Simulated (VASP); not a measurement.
# Fe (I4/mmm) in VASP: single point with PBE

Aim: the single point of Fe with PBE.

Everything below comes from runs of VASP 6.6.1. Logs are shortened: lines on timing, memory, paths and dates and some standing lists are left out, and cuts for length are marked.

## (1) The cell of the first run

The structure is tetragonal, space group I4/mmm (No. 139). The conventional cell has a = 2.826 Å, b = 2.826 Å, c = 2.947 Å, α = 90.00°, β = 90.00°, γ = 90.00°. Within 3.3 Å of Fe (site symmetry 4/mmm) lie 14 Fe at 2.48 to 2.95 Å.

## (2) Single point, PBE, collinear spin, ferromagnetic start

Input file INCAR:

```
SYSTEM = Fe
ALGO = Normal
EDIFF = 1E-6
ENCUT = 520
GGA = PE
ISIF = 2
ISMEAR = -1
ISPIN = 2
LASPH = .True.
LCHARG = .False.
LMAXMIX = 4
LORBIT = 11
LREAL = .False.
LWAVE = .False.
MAGMOM = 2.4 2.4 2.4 2.4
NBANDS = 28
NELM = 150
PREC = Accurate
SIGMA = 0.05
```

Input file KPOINTS:

```
k-points
0
Gamma
  8 8 12
  0 0 0
```

Input file POSCAR:

```
Fe
1.0
    3.9972746340      0.0000000000      0.0000000000
    0.0000000000      3.9972746340      0.0000000000
    0.0000000000      0.0000000000      2.9466637376
Fe
4
Direct
    0.0000000000      0.0000000000      0.0000000000
    0.5000000000      0.5000000000      0.0000000000
    0.5000000000      0.0000000000      0.5000000000
    0.0000000000      0.5000000000      0.5000000000
```

Potentials or basis: VASP PAW PBE potentials, release 64 (Fe).

The run is started by

```bash
$ cat potpaw_PBE.64/Fe/POTCAR > POTCAR
$ mpirun -np 1 vasp_std > vasp.out
```

OUTCAR:

```text
SYSTEM = Fe
   EDIFF = 1E-6
   ENCUT = 520
   GGA = PE
   ISIF = 2
   ISMEAR = -1
   ISPIN = 2
   LASPH = .True.
   LORBIT = 11
   LREAL = .False.
   NELM = 150
   PREC = Accurate

 ion  position               nearest neighbor table
   1  0.000  0.000  0.000-   3 2.48   4 2.48   3 2.48   4 2.48   4 2.48   4 2.48   3 2.48   3 2.48
                             2 2.83   2 2.83   2 2.83   2 2.83
   2  0.500  0.500  0.000-   3 2.48   4 2.48   3 2.48   4 2.48   3 2.48   3 2.48   4 2.48   4 2.48
                             1 2.83   1 2.83   1 2.83   1 2.83
   3  0.500  0.000  0.500-   1 2.48   2 2.48   1 2.48   2 2.48   2 2.48   2 2.48   1 2.48   1 2.48
                             4 2.83   4 2.83   4 2.83   4 2.83
   4  0.000  0.500  0.500-   1 2.48   2 2.48   1 2.48   2 2.48   1 2.48   1 2.48   2 2.48   2 2.48
                             3 2.83   3 2.83   3 2.83   3 2.83

  LATTYP: Found a simple tetragonal cell.
 ALAT       =     3.9972746340
 C/A-ratio  =     0.7371681977

  Lattice vectors:

 A1 = (   3.9972746340,   0.0000000000,   0.0000000000)
 A2 = (   0.0000000000,   3.9972746340,   0.0000000000)
 A3 = (   0.0000000000,   0.0000000000,   2.9466637376)

Analysis of symmetry for initial positions (statically):
=====================================================================
 Subroutine PRICEL returns following result:

  LATTYP: Found a body centered tetragonal cell.
 ALAT       =     2.8265000000
 C/A-ratio  =     1.0425132629
[... 12 lines left out ...]
 Subroutine GETGRP returns: Found 16 space group operations
 (whereof 16 operations were pure point group operations)
 out of a pool of 16 trial point group operations.

The static configuration has the point symmetry D_4h.

Analysis of symmetry for dynamics (positions and initial velocities):
=====================================================================
 Subroutine PRICEL returns following result:

  LATTYP: Found a body centered tetragonal cell.
 ALAT       =     2.8265000000
 C/A-ratio  =     1.0425132629
[... 12 lines left out ...]
 Subroutine GETGRP returns: Found 16 space group operations
 (whereof 16 operations were pure point group operations)
 out of a pool of 16 trial point group operations.

The dynamic configuration has the point symmetry D_4h.

Analysis of structural, dynamic, and magnetic symmetry:
=====================================================================
 Subroutine PRICEL returns following result:

  LATTYP: Found a body centered tetragonal cell.
 ALAT       =     2.8265000000
 C/A-ratio  =     1.0425132629
[... 12 lines left out ...]
 Subroutine GETGRP returns: Found 16 space group operations
 (whereof 16 operations were pure point group operations)
 out of a pool of 16 trial point group operations.

The overall configuration has the point symmetry D_4h.

 Subroutine INISYM returns: Found 16 space group operations
 (whereof 16 operations are pure point group operations),
 and found     4 'primitive' translations

----------------------------------------------------------------------------------------

                                     Primitive cell

  volume of cell :      11.7706

  direct lattice vectors                    reciprocal lattice vectors
     1.998637317  0.000000000 -1.473331869     0.250170452  0.250170452 -0.339366853
    -1.998637317  0.000000000 -1.473331869    -0.250170452  0.250170452 -0.339366853
     0.000000000  1.998637317  1.473331869     0.000000000  0.500340903  0.000000000

  length of vectors
     2.482993742  2.482993742  2.482993742     0.490245215  0.490245215  0.500340903

  position of ions in fractional coordinates (direct lattice)
     0.000000000  0.000000000  0.000000000

  ion indices of the primitive-cell ions
   primitive index   ion index
                 1           1

----------------------------------------------------------------------------------------

 KPOINTS: k-points

Automatic generation of k-mesh.
 Grid dimensions read from file:
 generate k-points for:    8    8   12

 Generating k-lattice:

  Cartesian coordinates                     Fractional coordinates (reciprocal lattice)
     0.031271306  0.000000000  0.000000000     0.125000000  0.000000000  0.000000000
     0.000000000  0.031271306  0.000000000     0.000000000  0.125000000  0.000000000
     0.000000000  0.000000000  0.028280571     0.000000000  0.000000000  0.083333333

  Length of vectors
     0.031271306  0.031271306  0.028280571

  Shift w.r.t. Gamma in fractional coordinates (k-lattice)
     0.000000000  0.000000000  0.000000000

 Subroutine IBZKPT returns following result:
 ===========================================

 Found    105 irreducible k-points:

 Following reciprocal coordinates:
            Coordinates               Weight
  0.000000  0.000000  0.000000      1.000000
  0.125000  0.000000  0.000000      4.000000
  0.250000  0.000000  0.000000      4.000000
  0.375000  0.000000  0.000000      4.000000
  0.500000  0.000000  0.000000      2.000000
  0.125000  0.125000  0.000000      4.000000
[... 16 lines left out ...]
  0.375000  0.125000  0.083333     16.000000
  0.500000  0.125000  0.083333      8.000000
 [... further k-points ...]
   k-points           NKPTS =    105   k-points in BZ     NKDIM =    105   number of bands    NBANDS=     28
   number of dos      NEDOS =    301   number of ions     NIONS =      4
   total plane-waves  NPLWV =  21600
   dimension x,y,z NGX =    30 NGY =   30 NGZ =   24
   dimension x,y,z NGXF=    60 NGYF=   60 NGZF=   48
   ions per type =               4
   NGX,Y,Z   is equivalent  to a cutoff of  12.48, 12.48, 13.54 a.u.
   NGXF,Y,Z  is equivalent  to a cutoff of  24.95, 24.95, 27.08 a.u.
 SYSTEM =  Fe
   PREC   = accura    normal or accurate (medium, high low for compatibility)
   ISTART =      0    job   : 0-new  1-cont  2-samecut
   ICHARG =      2    charge: 1-file 2-atom 10-const
   ISPIN  =      2    spin polarized calculation?
   LNONCOLLINEAR =      F non collinear calculations
   LSORBIT =      F    spin-orbit coupling
   LASPH  =      T    aspherical Exc in radial PAW
   ENCUT  =  520.0 eV  38.22 Ry    6.18 a.u.   7.43  7.43  5.48*2*pi/ulx,y,z
   NELM   =    150;   NELMIN=  2; NELMDL= -5     # of ELM steps
   EDIFF  = 0.1E-05   stopping-criterion for ELM
   LREAL  =      F    real-space projection
   EDIFFG = 0.1E-04   stopping-criterion for IOM
   NSW    =      0    number of steps for IOM
   IBRION =     -1    ionic relax: 0-MD 1-quasi-New 2-CG
   NFREE  =      0    steps in history (QN), initial steepest desc. (CG)
   ISIF   =      2    stress and relaxation
   ISYM   =      2    0-nonsym 1-usesym 2-fastsym
   POTIM  = 0.5000    time-step for ionic-motion
   TEBEG  =    0.0;   TEEND  =   0.0 temperature during run
   PSTRESS=    0.0 pullay stress
   NELECT =      32.0000    total number of electrons
   NUPDOWN=      -1.0000    fix difference up-down
   EMIN   =  10.00;   EMAX   =-10.00  energy-range for DOS
   EFERMI =   0.00;   METHOD = LEGACY
   ISMEAR =    -1;   SIGMA  =   0.05  broadening in eV -4-tet -1-fermi 0-gaus
   EFERMI_NEDOS =   21; number of points for ismear=-14 and -15
   IALGO  =     38    algorithm
   IMIX   =      4    mixing-type and parameters
     AMIX     =   0.40;   BMIX     =  1.00
     AMIX_MAG =   1.60;   BMIX_MAG =  1.00
  volume/ion in A,a.u.               =      11.77        79.43
  Fermi-wavevector in a.u.,A,eV,Ry     =   1.439368  2.720012 28.188298  2.071781
  Thomas-Fermi vector in A             =   2.558232
   LORBIT       =     11    0 simple, 1 ext, 2 COOP (PROOUT), +10 PAW based schemes
   GGA     = PE    functional components
   LHFCALC =     F    Hartree Fock is set to
   AEXX    =    0.0000 exact exchange contribution
   IVDW    =     0    specifies the selected vdW correction
   LEPSILON=     F    determine dielectric tensor
   LRPA    =     F    only Hartree local field effects (RPA)
 spin polarized calculation
  energy-cutoff  :      520.00
  volume of cell :       47.08
 maximum number of plane-waves:      1287
 NGX is ok and might be reduce to    30
   NGX = 15   NGY = 15   NGZ = 11

 number of electron      32.0000042 magnetization       8.9689749

 Free energy of the ion-electron system (eV)
  ---------------------------------------------------
  ext. energy  EPLUGINS =         0.00000000
  ---------------------------------------------------
  free energy    TOTEN  =       -32.93460302 eV

  energy without entropy =      -32.89945032  energy(sigma->0) =      -32.91702667

 E-fermi :   5.4484     XC(G=0): -12.9157

 val. band max:        5.4481518471   @ k =   0.1250   0.1250   0.2500
 cond. band min:       5.4501218098   @ k =   0.5000   0.1250   0.0833
 fundamental gap:      0.0019699627
 Fermi energy:         5.4483950686

 spin component 1

 k-point     1 :       0.0000    0.0000    0.0000
  band No.  band energies     occupation
      1      -2.7574      1.00000
      2       0.7158      1.00000
      3       0.7158      1.00000
      4       0.7751      1.00000
      5       0.8678      1.00000
      6       2.0333      1.00000
[... 733 lines left out ...]
     27      17.0390      0.00000
     28      17.0390      0.00000

 [... further k-points ...]

 spin component 2

 k-point     1 :       0.0000    0.0000    0.0000
  band No.  band energies     occupation
      1      -2.6002      1.00000
      2       2.0574      1.00000
      3       2.0574      1.00000
      4       2.6325      1.00000
      5       2.7254      1.00000
      6       3.7425      1.00000
[... 733 lines left out ...]
     27      17.7198      0.00000
     28      17.7198      0.00000

 [... further k-points ...]

------------------------ aborting loop because EDIFF is reached ----------------------------------------

  FORCE on cell =-STRESS in cart. coord.  units (eV):
  Direction    XX          YY          ZZ          XY          YZ          ZX
  --------------------------------------------------------------------------------------
  -------------------------------------------------------------------------------------
  Total       -1.4461794     -1.4461794     -2.6130073      0.0000000     -0.0000000      0.0000000
  in kB      -49.2123615    -49.2123615    -88.9186057      0.0000000     -0.0000000      0.0000000
  external PRESSURE =     -62.4477762 kB  Pullay stress =       0.0000000 kB

 VOLUME and BASIS-vectors are now :
 -----------------------------------------------------------------------------
  energy-cutoff  :      520.00
  volume of cell :       47.08
      direct lattice vectors                 reciprocal lattice vectors
     3.997274634  0.000000000  0.000000000     0.250170452  0.000000000  0.000000000
     0.000000000  3.997274634  0.000000000     0.000000000  0.250170452  0.000000000
     0.000000000  0.000000000  2.946663738     0.000000000  0.000000000  0.339366853

 POSITION                                       TOTAL-FORCE (eV/Angst)
 -----------------------------------------------------------------------------------
      0.00000      0.00000      0.00000         0.000000      0.000000      0.000000
      1.99864      1.99864      0.00000         0.000000     -0.000000     -0.000000
      1.99864      0.00000      1.47333        -0.000000      0.000000     -0.000000
      0.00000      1.99864      1.47333        -0.000000     -0.000000      0.000000
 -----------------------------------------------------------------------------------
    total drift:                                0.000000      0.000000     -0.000000

  FREE ENERGIE OF THE ION-ELECTRON SYSTEM (eV)
  ---------------------------------------------------
  free  energy   TOTEN  =       -32.9346030177 eV

  energy  without entropy=      -32.8994503211  energy(sigma->0) =      -32.91702667

 total charge

# of ion       s       p       d       tot
------------------------------------------
    1        0.473   0.509   6.216   7.197
    2        0.473   0.509   6.216   7.197
    3        0.473   0.509   6.216   7.197
    4        0.473   0.509   6.216   7.197
--------------------------------------------------
tot          1.890   2.036  24.864  28.790

 magnetization (x)

# of ion       s       p       d       tot
------------------------------------------
    1       -0.014  -0.055   2.316   2.247
    2       -0.014  -0.055   2.316   2.247
    3       -0.014  -0.055   2.316   2.247
    4       -0.014  -0.055   2.316   2.247
--------------------------------------------------
tot         -0.055  -0.221   9.262   8.986
```

Run time: 3.3 min. Hardware: 1 thread of Intel Xeon Platinum 8259CL at 2.50GHz (Skylake/Cascade Lake), shared host; peak memory 0.3 GiB.

Results:

- Free energy: -32.9346 eV
- Pressure: -6.2 GPa
- Net moment: 8.97 μB per cell
- Site moments: Fe +2.25 μB
- Valence electrons inside the program's atomic spheres: Fe 7.20

Levels at points of the mesh, in eV from the Fermi level:
Spin up:
```tsv
k point	band 18	band 19	band 20	band 21	band 22	band 23
(0.00, 0.00, 0.00)	0.10	0.10	0.36	0.36	0.78	0.78
(0.50, 0.00, 0.00)	-1.08	-1.03	-1.03	0.23	0.23	5.34
(0.50, 0.50, 0.00)	-1.11	-1.11	-1.11	0.31	0.31	0.31
(0.00, 0.00, 0.50)	-0.95	-0.79	-0.79	-0.13	-0.13	8.33
(0.50, 0.00, 0.50)	-0.88	-0.88	-0.88	2.13	2.13	2.13
(0.50, 0.50, 0.50)	0.30	0.30	0.30	0.45	0.45	0.45
```
Spin down:
```csv
k point,band 9,band 10,band 11,band 12,band 13,band 14,band 15,band 16
"(0.00, 0.00, 0.00)",-0.35,-0.05,0.88,0.88,1.55,1.77,1.77,1.86
"(0.50, 0.00, 0.00)",-0.44,-0.44,-0.13,-0.13,0.87,0.87,0.97,0.97
"(0.50, 0.50, 0.00)",-0.08,-0.08,-0.08,-0.08,0.19,0.19,0.19,0.19
"(0.00, 0.00, 0.50)",-0.69,-0.69,0.19,0.19,0.19,0.19,1.09,1.09
"(0.50, 0.00, 0.50)",-1.07,-1.07,-1.07,-1.07,1.42,1.42,1.42,1.42
"(0.50, 0.50, 0.50)",0.53,0.53,0.53,0.53,1.43,1.43,1.43,1.43
```
